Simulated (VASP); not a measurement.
Computed with PBEsol GGA, VASP's PBE PAW potentials (set 64) (plane waves; VASP 6.6.1).

Gaps are without spin-orbit coupling.

Problem. Order these relaxed crystals by band gap, smallest first: Te2W, P6_3/mmc (194); Ca2H3Br, P-3m1 (164); NaCl, Fm-3m (225); Mg3Sb2, P-3m1 (164).

Solution. Mg3Sb2, P-3m1 (164) (0.17 eV), Te2W, P6_3/mmc (194) (0.76 eV), Ca2H3Br, P-3m1 (164) (1.36 eV), NaCl, Fm-3m (225) (5.03 eV)
